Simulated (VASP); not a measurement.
OSZICAR of a VASP run on AlCo:

File OSZICAR:
```
       N       E                     dE             d eps       ncg     rms          rms(c)
DAV:   1     0.195409779002E+03    0.19541E+03   -0.13273E+04  2168   0.850E+02
DAV:   2    -0.383225384511E+02   -0.23373E+03   -0.22495E+03  2178   0.266E+02
DAV:   3    -0.521864927975E+02   -0.13864E+02   -0.13100E+02  2535   0.762E+01
DAV:   4    -0.527027713736E+02   -0.51628E+00   -0.50838E+00  2695   0.139E+01
DAV:   5    -0.527216463443E+02   -0.18875E-01   -0.18857E-01  3059   0.228E+00    0.261E+01
DAV:   6    -0.225683683297E+03   -0.17296E+03   -0.15629E+03  4144   0.310E+02    0.169E+02
DAV:   7    -0.851684468890E+02    0.14052E+03   -0.96681E+02  3432   0.112E+02    0.512E+01
DAV:   8    -0.112367020336E+03   -0.27199E+02   -0.37927E+02  3240   0.205E+02    0.653E+01
DAV:   9    -0.539970660928E+02    0.58370E+02   -0.26279E+02  3135   0.885E+01    0.400E+01
DAV:  10    -0.459713238219E+02    0.80257E+01   -0.75932E+01  2966   0.628E+01    0.141E+01
DAV:  11    -0.463057354959E+02   -0.33441E+00   -0.20170E+01  2974   0.381E+01    0.111E+01
DAV:  12    -0.449663429471E+02    0.13394E+01   -0.52490E+00  3069   0.288E+01    0.366E+00
DAV:  13    -0.453908390079E+02   -0.42450E+00   -0.43590E+00  2595   0.139E+01    0.821E+00
DAV:  14    -0.450193514245E+02    0.37149E+00   -0.54284E+00  3097   0.183E+01    0.644E+00
DAV:  15    -0.450495901869E+02   -0.30239E-01   -0.22200E-01  2499   0.471E+00    0.661E+00
DAV:  16    -0.447532660250E+02    0.29632E+00   -0.97461E-01  3178   0.892E+00    0.233E+00
DAV:  17    -0.448005973215E+02   -0.47331E-01   -0.32975E-01  3281   0.577E+00    0.371E+00
DAV:  18    -0.447350419257E+02    0.65555E-01   -0.11143E-01  3028   0.297E+00    0.106E+00
DAV:  19    -0.447320809508E+02    0.29610E-02   -0.67427E-03  2829   0.740E-01    0.723E-01
DAV:  20    -0.447310930107E+02    0.98794E-03   -0.33109E-03  2433   0.431E-01    0.698E-01
DAV:  21    -0.447285097015E+02    0.25833E-02   -0.56221E-03  3011   0.706E-01    0.490E-01
DAV:  22    -0.447279722868E+02    0.53741E-03   -0.28039E-03  2928   0.444E-01    0.370E-01
DAV:  23    -0.447279188587E+02    0.53428E-04   -0.17163E-04  2335   0.948E-02    0.360E-01
DAV:  24    -0.447278820168E+02    0.36842E-04   -0.62121E-06  2348   0.167E-02    0.360E-01
DAV:  25    -0.447277335229E+02    0.14849E-03   -0.72608E-05  2800   0.752E-02    0.342E-01
DAV:  26    -0.447274600949E+02    0.27343E-03   -0.23558E-04  2658   0.135E-01    0.293E-01
DAV:  27    -0.447273226572E+02    0.13744E-03   -0.81629E-05  2515   0.616E-02    0.266E-01
DAV:  28    -0.447272630125E+02    0.59645E-04   -0.19732E-05  2369   0.304E-02    0.254E-01
DAV:  29    -0.447271578412E+02    0.10517E-03   -0.20887E-05  2459   0.257E-02    0.228E-01
DAV:  30    -0.447270967136E+02    0.61128E-04   -0.10418E-05  2500   0.233E-02    0.208E-01
DAV:  31    -0.447269986318E+02    0.98082E-04   -0.34213E-05  2488   0.336E-02    0.171E-01
DAV:  32    -0.447268714892E+02    0.12714E-03   -0.15086E-04  2548   0.718E-02    0.947E-02
DAV:  33    -0.447268602786E+02    0.11211E-04   -0.56089E-05  2547   0.439E-02    0.594E-02
DAV:  34    -0.447268829808E+02   -0.22702E-04   -0.66690E-05  2305   0.496E-02    0.401E-02
DAV:  35    -0.447268973544E+02   -0.14374E-04   -0.17888E-05  2492   0.268E-02    0.543E-02
DAV:  36    -0.447268961885E+02    0.11659E-05   -0.26590E-06  1480   0.131E-02    0.578E-02
DAV:  37    -0.447268987178E+02   -0.25293E-05   -0.18192E-06  1337   0.911E-03    0.593E-02
DAV:  38    -0.447269003097E+02   -0.15919E-05   -0.51719E-07  1229   0.539E-03    0.609E-02
DAV:  39    -0.447269043064E+02   -0.39968E-05   -0.22887E-06  1492   0.107E-02    0.638E-02
DAV:  40    -0.447269042944E+02    0.12072E-07   -0.34886E-07  1124   0.391E-03
   1 F= -.44726904E+02 E0= -.44648229E+02  d E =-.157350E+00
```

Problem. Which electronic solver shows in the log?

Solution. It is blocked Davidson (ALGO = Normal, or the opening steps of other solvers). The INCAR had ALGO = Normal.

Problem. How was spin treated?

Solution. Without spin polarisation: there is no mag entry.

Problem. Can the final energy be trusted as converged?

Solution. Only as far as the electronic loop goes: it met its threshold. That doesn't show convergence with the basis, and the cutoff here, 240 eV, is low for Co. It stopped with EDIFF = 1E-6, NELM = 100 (PBE GGA, plane waves, VASP's PBE PAW potentials (set 64)).  The cell holds a wide vacuum, so values per volume refer to the whole cell.

The cell is a sheet with vacuum, built from a generated structure. The run is not spin-polarised, so no magnetic state was tried.
